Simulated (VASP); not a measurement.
A hop in Ag (fcc): Cu adatom between hollow sites of the close-packed face, in a supercell of 28 atoms. Nudged elastic band with 3 images between relaxed ends, without a climbing image, so the barrier is a lower bound. Method: PBE GGA, VASP's PBE PAW potentials (set 64) (plane waves; VASP 6.6.1). Settings: PREC = Normal, LREAL = Auto, ISYM = 0, 400 eV cut-off, 2×2×1 Monkhorst-Pack mesh, first-order Methfessel-Paxton smearing of 0.10 eV, potentials Ag Cu.

The cell holds a wide vacuum, so values per volume refer to the whole cell.

First end (POSCAR):

```
Ag27Cu
1.0
     8.798118    0.000000    0.000000
     4.399059    7.619394    0.000000
     0.000000    0.000000   21.380362
Ag Cu
27 1
Direct
     0.111111    0.111111    0.445076
     0.444389    0.110764    0.443806
     0.778180    0.110764    0.443806
     0.110764    0.444389    0.443806
     0.444444    0.444444    0.442718
     0.778180    0.444390    0.443806
     0.110764    0.778180    0.443806
     0.444390    0.778180    0.443806
     0.777778    0.777778    0.444951
     0.887549    0.222891    0.555814
     0.222892    0.222892    0.555814
     0.555731    0.221870    0.554954
     0.888915    0.555502    0.556538
     0.221870    0.555731    0.554954
     0.555732    0.555732    0.554954
     0.888915    0.888915    0.556538
     0.222891    0.887550    0.555814
     0.555502    0.888915    0.556538
     0.000009    0.000009    0.667711
     0.333314    0.000009    0.667710
     0.666541    0.000251    0.668493
     0.000009    0.333314    0.667710
     0.330387    0.330387    0.666965
     0.672560    0.330387    0.666964
     0.000251    0.666541    0.668493
     0.330387    0.672559    0.666964
     0.666541    0.666541    0.668493
     0.444447    0.444447    0.754415
```

Last end:

```
Ag27Cu
1.0
     8.798118    0.000000    0.000000
     4.399059    7.619394    0.000000
     0.000000    0.000000   21.380362
Ag Cu
27 1
Direct
     0.111088    0.111088    0.444510
     0.444491    0.111088    0.444510
     0.777791    0.111085    0.444327
     0.111088    0.444491    0.444510
     0.443889    0.443889    0.443315
     0.778888    0.443890    0.443315
     0.111085    0.777791    0.444327
     0.443890    0.778888    0.443315
     0.777791    0.777791    0.444327
     0.888500    0.222680    0.555695
     0.222222    0.222222    0.556391
     0.555483    0.222679    0.555695
     0.888500    0.555487    0.555695
     0.222679    0.555483    0.555695
     0.555556    0.555556    0.554177
     0.888889    0.888889    0.556057
     0.222680    0.888500    0.555695
     0.555487    0.888500    0.555695
     0.000156    0.000156    0.667727
     0.333291    0.000085    0.668465
     0.666356    0.000156    0.667726
     0.000084    0.333291    0.668465
     0.333291    0.333291    0.668465
     0.669655    0.327357    0.666985
     0.000156    0.666356    0.667726
     0.327357    0.669655    0.666985
     0.669655    0.669655    0.666985
     0.555554    0.555554    0.754639
```

Q: Predict the energy profile and the barrier.

A: 
| image | path length (Å) | E − E(first end) (eV) |
|---|---|---|
| 0 | 0.00 | 0.000 |
| 1 | 0.45 | 0.028 |
| 2 | 0.91 | 0.069 |
| 3 | 1.37 | 0.034 |
| 4 | 1.82 | 0.009 |
The highest image is number 2 (counting the first end as 0), 0.91 Å along the path. The barrier is 0.07 eV forward and 0.06 eV back; the ends differ by 0.01 eV.

The cell is a thin slab with vacuum, built from Ag (fcc): Cu adatom between hollow sites of the close-packed face.
